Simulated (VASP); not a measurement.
All values below come from PBE GGA, VASP's PBE PAW potentials (set 64) (plane waves; VASP).

A VASP calculation is set up with these files.

**POSCAR**
```
HgSe
4.3074890
  0.0000000000   0.7071068551   0.7071068551
  0.7071068551   0.0000000000   0.7071068551
  0.7071068551   0.7071068551   0.0000000000
Hg Se
1 1
Cart
  0.0000000000   0.0000000000   0.0000000000
  1.0606602826   1.0606602826   1.0606602826
```

**KPOINTS**
```
Automatic mesh
0
Gamma
4 4 4
0 0 0
```

### INCAR
```
ISIF  =  2   ! forces and stress, cell fixed
LASPH  =  .TRUE.   ! aspherical one-centre terms
GGA  =  PE   ! PBE
LMAXMIX  =  6
SYSTEM  =  HgSe
NELM  =  100   ! most electronic steps
PREC  =  Accurate
SIGMA  =  0.1   ! width (eV)
LWAVE  =  .FALSE.
LREAL  =  .FALSE.   ! projection in real space or not
ISMEAR  =  -1   ! Fermi-Dirac
EDIFF  =  1E-6   ! SCF stop (eV)
ENCUT  =  300
LCHARG  =  .FALSE.
ALGO  =  Normal
```

POTCAR, in this order: Hg Se (PBE.64 set). Program: vasp_std.

Gaps are read on the run's mesh, which can miss a band edge. Unless said otherwise, spin-orbit coupling is left out, though it shifts the bands of the heavy elements here.

**Question.** What does the run give for the energy per atom (σ→0), pressure, band gap (on the k-mesh)?

**Answer.** 
energy per atom (σ→0): -1.976 eV/atom
band gap (on the k-mesh): none (metal, semimetal or under 0.01 eV)
pressure: 4.64 GPa

### OSZICAR
```
...
DAV:   7    -0.395734788049E+01    0.13703E-01   -0.14217E-01   218   0.306E+00    0.280E+00
DAV:   8    -0.395642855479E+01    0.91933E-03   -0.18192E-02   218   0.191E+00    0.240E-01
DAV:   9    -0.395626819456E+01    0.16036E-03   -0.22114E-03   218   0.723E-01    0.110E-01
DAV:  10    -0.395627483157E+01   -0.66370E-05   -0.20209E-04   233   0.210E-01    0.337E-02
DAV:  11    -0.395629174443E+01   -0.16913E-04   -0.49457E-05   208   0.739E-02    0.148E-02
DAV:  12    -0.395629002165E+01    0.17228E-05   -0.12087E-05   228   0.542E-02    0.553E-03
DAV:  13    -0.395629026041E+01   -0.23876E-06   -0.11447E-06   155   0.787E-03
   1 F= -.39562903E+01 E0= -.39528566E+01  d E =-.686734E-02
```

The structure comes from a computed database's HgSe entry; how it stands against other phases isn't given here. The cell was not relaxed at this level. The k-mesh is coarse (spacing up to 0.45 per Å, 2π included), so the numbers may not be converged in it. The run is one of a series of settings (KPOINTS 4×4×4 Γ-centred mesh against the base run), some of them coarse on purpose.
